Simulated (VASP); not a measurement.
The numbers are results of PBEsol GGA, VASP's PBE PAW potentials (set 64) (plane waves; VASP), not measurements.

VASP ran on this input.

File POSCAR:
```
Mg
1.0
  1.5002055057  -2.5984328210   0.0000000000
  1.5002055057   2.5984328210   0.0000000000
  0.0000000000   0.0000000000   4.7931009999
Mg
2
Direct
  0.3333330000   0.6666670000   0.2500000000
  0.6666670000   0.3333330000   0.7500000000
```

INCAR:
```
SYSTEM = Mg
PREC = Accurate
ENCUT = 480
EDIFF = 1E-7
NELM = 100
ALGO = Normal
LREAL = .FALSE.
LASPH = .TRUE.
ISMEAR = 1
SIGMA = 0.1
GGA = PS
LWAVE = .FALSE.
LCHARG = .FALSE.
ISIF = 3
IBRION = 2
NSW = 40
EDIFFG = -0.01
PSTRESS = 100
```

File KPOINTS:
```
Automatic mesh
0
Gamma
12 12 8
0 0 0
```

POTCAR, in this order: Mg (PBE.64 set). Program: vasp_std.

Task: What does the run give for the energy per atom (σ→0), pressure, band gap (on the k-mesh)?

Result: 
```
Property                                                    Result
------------------------  ----------------------------------------
energy per atom (σ→0)                               -1621 meV/atom
band gap (on the k-mesh)  none (metal, semimetal or under 0.01 eV)
pressure                                                 10.06 GPa
```

File OSZICAR:
```
...
DAV:   4    -0.326625873642E+01   -0.87727E-04   -0.87729E-04  1542   0.156E-01
DAV:   5    -0.326625930828E+01   -0.57186E-06   -0.57139E-06  1644   0.932E-03    0.953E-01
DAV:   6    -0.325266809736E+01    0.13591E-01   -0.20610E-04  1386   0.157E-01    0.605E-01
DAV:   7    -0.324196119444E+01    0.10707E-01   -0.88358E-04  1290   0.274E-01    0.280E-02
DAV:   8    -0.324194185727E+01    0.19337E-04   -0.14981E-05  1776   0.323E-02    0.599E-03
DAV:   9    -0.324194106831E+01    0.78896E-06   -0.11085E-06  1368   0.776E-03    0.636E-04
DAV:  10    -0.324194109993E+01   -0.31622E-07   -0.12275E-08  1050   0.854E-04
   1 F= -.90956683E+00 E0= -.90963540E+00  d E =-.909567E+00
```

The compound is Mg in the hcp structure. It was relaxed first under an external pressure of 10 GPa.
